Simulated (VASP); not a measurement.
All values below come from SCAN meta-GGA, VASP's PBE PAW potentials (set 64) (plane waves; VASP 6.6.1).

Input for VASP

### INCAR
```
SYSTEM = SnS2
PREC = Accurate
ENCUT = 520
EDIFF = 1E-7
NELM = 100
ALGO = Normal
LREAL = .FALSE.
LASPH = .TRUE.
ISMEAR = -5
METAGGA = SCAN
LMIXTAU = .TRUE.
LMAXMIX = 4
LWAVE = .FALSE.
LCHARG = .FALSE.
LORBIT = 11
NEDOS = 601
ISIF = 2
```

File KPOINTS:
```
Automatic
0
gamma
8 8 4
0 0 0
```

### KPOINTS_OPT
```
k-points along high-symmetry lines
6
Line-mode
Reciprocal
  0.000000   0.000000   0.000000 ! GAMMA
  0.500000  -0.000000   0.000000 ! M

  0.500000  -0.000000   0.000000 ! M
  0.333333   0.333333   0.000000 ! K

  0.333333   0.333333   0.000000 ! K
  0.000000   0.000000   0.000000 ! GAMMA

  0.000000   0.000000   0.000000 ! GAMMA
  0.000000   0.000000   0.500000 ! A

  0.000000   0.000000   0.500000 ! A
  0.500000  -0.000000   0.500000 ! L

  0.500000  -0.000000   0.500000 ! L
  0.333333   0.333333   0.500000 ! H

  0.333333   0.333333   0.500000 ! H
  0.000000   0.000000   0.500000 ! A

  0.500000  -0.000000   0.500000 ! L
  0.500000  -0.000000   0.000000 ! M

  0.333333   0.333333   0.500000 ! H
  0.333333   0.333333   0.000000 ! K
```

File POSCAR:
```
SnS2
1
    1.8356268761    -3.1793992941     0.0000000000
    1.8356268761     3.1793992941     0.0000000000
    0.0000000000     0.0000000000     6.1527026569
Sn S
1 2
Direct
  0.0000000000   0.0000000000   0.0000000000
  0.3333330000   0.6666670000   0.2369148917
  0.6666670000   0.3333330000   0.7630851083
```

POTCAR, in this order: Sn_d S (PBE.64 set). Program: vasp_std.

The path is coarsely sampled, so an indirect gap can come out somewhat too large. Unless said otherwise, spin-orbit coupling is left out, though it shifts the bands of the heavy elements here.

Problem. Estimate the energy per atom (σ→0), band gap (over mesh and band path).

Solution. 
```yaml
energy per atom (σ→0): -18812 meV/atom
band gap (over mesh and band path): 1.87 eV
```

File OSZICAR:
```
...
DAV:  22    -0.564365300950E+02   -0.99054E-05   -0.45763E-06  1217   0.294E-02    0.433E-03
DAV:  23    -0.564365300789E+02    0.16120E-07   -0.41952E-06  1208   0.272E-02    0.178E-03
DAV:  24    -0.564365270865E+02    0.29924E-05   -0.35133E-07  1500   0.632E-03    0.723E-04
DAV:  25    -0.564365264575E+02    0.62904E-06   -0.39495E-09   689   0.683E-04    0.674E-04
DAV:  26    -0.564365265213E+02   -0.63887E-07   -0.51934E-08   704   0.281E-03
   1 F= -.56436527E+02 E0= -.56436527E+02  d E =0.000000E+00
       N       E                     dE             ncg
       N       E                     dE             ncg
```

The compound is SnS2 in the 1T layered structure. It was relaxed first, which changed the volume by +6 %.
